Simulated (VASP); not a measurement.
An input for Quantum ESPRESSO's pw.x (written as the equivalent of a VASP run, and not itself run):

```
&CONTROL
  calculation = 'vc-relax'
  pseudo_dir = './pseudo'
  outdir = './out'
  tprnfor = .true.
  tstress = .true.
  nstep = 60
  forc_conv_thr = 0.00078
/
&SYSTEM
  ibrav = 0
  nat = 4
  ntyp = 2
  ecutwfc = 96
  occupations = 'smearing'
  smearing = 'methfessel-paxton'
  degauss = 0.00735
  input_dft = 'vdw-df-cx'
  nspin = 2
  starting_magnetization(1) = 0.36
/
&ELECTRONS
  conv_thr = 7.3e-08
  electron_maxstep = 100
/
&IONS
/
&CELL
/
ATOMIC_SPECIES
  Mn 54.938 Mn.upf
  As 74.922 As.upf
CELL_PARAMETERS angstrom
     1.7860959   -3.0936084   -0.0000000
     1.7860959    3.0936084    0.0000000
    -0.0000000   -0.0000000    5.3922245
ATOMIC_POSITIONS crystal
  Mn   0.0000000  0.0000000  0.5000000
  Mn   0.0000000  0.0000000  0.0000000
  As   0.3333330  0.6666670  0.2500000
  As   0.6666670  0.3333330  0.7500000
K_POINTS automatic
  9 9 5 0 0 0
```

**Question.** Translate this input to VASP (INCAR, KPOINTS, POSCAR, choice of POTCAR).

**Answer.** One answer among several that fit: 
### INCAR
```
# general
SYSTEM  =MnAs
PREC    =Accurate
ENCUT   =520
LREAL   =F
LASPH   =T

# electronic loop
EDIFF   =1E-6
NELM    =100
ALGO    =Normal
LMAXMIX =4

# smearing
ISMEAR  =1
SIGMA   =0.1

# functional
GGA     =CX
LUSE_VDW=T
AGGAC   =0.0

# spin
ISPIN   =2
MAGMOM  =2*3.6 2*0.0

# ions
IBRION  =2
NSW     =60
ISIF    =3
EDIFFG  =-0.02

# output
LWAVE   =F
LCHARG  =F
LORBIT  =10
```

KPOINTS:
```
K-points
0
G
9 9 5
```

POSCAR:
```
MnAs
1
    1.7860958704    -3.0936083525    -0.0000000000
    1.7860958704     3.0936083525     0.0000000000
   -0.0000000000    -0.0000000000     5.3922245450
Mn As
2 2
Direct
  0.0000000000   0.0000000000   0.5000000000
  0.0000000000   0.0000000000   0.0000000000
  0.3333330000   0.6666670000   0.2500000000
  0.6666670000   0.3333330000   0.7500000000
```

POTCAR, in this order: Mn_pv As (PBE.64 set). Program: vasp_std.

What does not carry over: the potentials are each code's own (VASP's PAW set, PseudoDojo norm-conserving files in pw.x), so ENCUT and ecutwfc are chosen apart and not converted; conv_thr bounds pw.x's estimated SCF error, while EDIFF bounds the energy change between steps; starting_magnetization is a fraction of the valence charge and MAGMOM a moment in μB, so they match only roughly; forc_conv_thr acts on force components and is met together with etot_conv_thr.

The compound is MnAs in the NiAs type structure. This run relaxes it. Symmetry was kept, so distortions that lower it aren't found.
